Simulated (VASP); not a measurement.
A convergence study with VASP on AlAs (zinc blende): one setting is varied, all else stays as given below, so the limit is that of these other settings.

```
CELL_PARAMETERS angstrom
      0.00000     2.83000     2.83000
      2.83000     0.00000     2.83000
      2.83000     2.83000     0.00000
ATOMIC_POSITIONS crystal
  Al 0.00000 0.00000 0.00000
  As 0.25000 0.25000 0.25000
```

All values below come from PBE GGA, VASP's PBE PAW potentials (set 64) (plane waves; VASP). The tightest run used: 550 eV cut-off, 13×13×13 Monkhorst-Pack mesh, Gaussian smearing of 0.050 eV, potentials Al As.

The reference is 13×13×13 mesh, which took about 20 core-seconds. Costs are core time on shared hosts, one run each; read them as rough ratios. The runs are so short that fixed overhead and timing noise hide most of the mesh's effect, so these costs don't show how the cost grows with the number of k-points in larger runs.

Q: Of the settings 1×1×1 mesh; 2×2×2 mesh; 3×3×3 mesh; 4×4×4 mesh; 5×5×5 mesh; 6×6×6 mesh; 7×7×7 mesh; 8×8×8 mesh; 9×9×9 mesh; 10×10×10 mesh; 11×11×11 mesh; 12×12×12 mesh; 13×13×13 mesh, which is the lowest that keeps the difference from the reference in the stress, largest component (GPa) within 0.1 from there on?

A: 4×4×4 mesh.
```csv
setting,"difference in the stress, largest component (GPa)",cost over the reference
1×1×1 mesh,28.65,about 1/2
2×2×2 mesh,0.33,about 1/3
3×3×3 mesh,1.15,about 1/2
4×4×4 mesh,0.00,about 1/2
5×5×5 mesh,0.08,about 1/2
6×6×6 mesh,0.00,within a factor of 2
7×7×7 mesh,0.00,about 1/2
8×8×8 mesh,0.00,within a factor of 2
9×9×9 mesh,0.00,within a factor of 2
10×10×10 mesh,0.00,within a factor of 2
11×11×11 mesh,0.00,within a factor of 2
12×12×12 mesh,0.00,within a factor of 2
13×13×13 mesh,0.00,reference
```

Left out are rungs that failed or repeat a setting and relaxations that didn't move; long series are thinned to 24 rows.

The compound is AlAs in the zinc blende structure. The cell was not relaxed at this level.
